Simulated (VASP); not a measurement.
A VASP calculation is set up with these files.

### KPOINTS
```
Automatic mesh
0
Gamma
6 6 6
0 0 0
```

INCAR:
```
SYSTEM = AgCl
PREC = Accurate
ENCUT = 400
EDIFF = 1E-6
NELM = 100
ALGO = Normal
LREAL = .FALSE.
LASPH = .TRUE.
ISMEAR = 2
SIGMA = 0.5
GGA = PE
LMAXMIX = 4
LWAVE = .FALSE.
LCHARG = .FALSE.
ISIF = 2
```

File POSCAR:
```
AgCl
1
    0.0000000000     2.7750000000     2.7750000000
    2.7750000000     0.0000000000     2.7750000000
    2.7750000000     2.7750000000     0.0000000000
Ag Cl
1 1
Direct
  0.0000000000   0.0000000000   0.0000000000
  0.5000000000   0.5000000000   0.5000000000
```

POTCAR, in this order: Ag Cl (PBE.64 set). Program: vasp_std.

### Question
One choice in this input is risky. Which, and does it do harm here?

### Answer
The risk: Methfessel-Paxton smearing was used on a material with a gap. Here it does little harm to the energy and pressure, though the wide smearing leaves some valence states with occupations off 2: the run (PBE GGA, plane waves, VASP's PBE PAW potentials (set 64)) converges to E0 = -5.3937 eV per cell and 1.18 GPa, against -5.3946 eV and 1.21 GPa with the safe setting (ISMEAR = 0, SIGMA = 0.05).
### OSZICAR
```
       N       E                     dE             d eps       ncg     rms          rms(c)
DAV:   1     0.835977241594E+02    0.83598E+02   -0.76445E+03   448   0.101E+03
DAV:   2    -0.217460483639E+01   -0.85772E+02   -0.79557E+02   476   0.223E+02
DAV:   3    -0.554459454896E+01   -0.33700E+01   -0.33533E+01   486   0.471E+01
DAV:   4    -0.557495843274E+01   -0.30364E-01   -0.30359E-01   471   0.494E+00
DAV:   5    -0.557535859456E+01   -0.40016E-03   -0.40016E-03   481   0.580E-01    0.635E+00
DAV:   6    -0.539659616553E+01    0.17876E+00   -0.32638E-01   449   0.783E+00    0.416E+00
DAV:   7    -0.539266513090E+01    0.39310E-02   -0.10479E-01   416   0.258E+00    0.199E+00
DAV:   8    -0.539197942625E+01    0.68570E-03   -0.55715E-03   431   0.926E-01    0.312E-01
DAV:   9    -0.539204120163E+01   -0.61775E-04   -0.71905E-04   456   0.386E-01    0.431E-02
DAV:  10    -0.539210485979E+01   -0.63658E-04   -0.95863E-05   421   0.994E-02    0.251E-02
DAV:  11    -0.539211192510E+01   -0.70653E-05   -0.71172E-06   446   0.235E-02    0.388E-03
DAV:  12    -0.539211196642E+01   -0.41328E-07   -0.28105E-07   233   0.704E-03
   1 F= -.53921120E+01 E0= -.53936598E+01  d E =0.619136E-02
```

The compound is AgCl in the rock salt structure. The cell was not relaxed at this level.
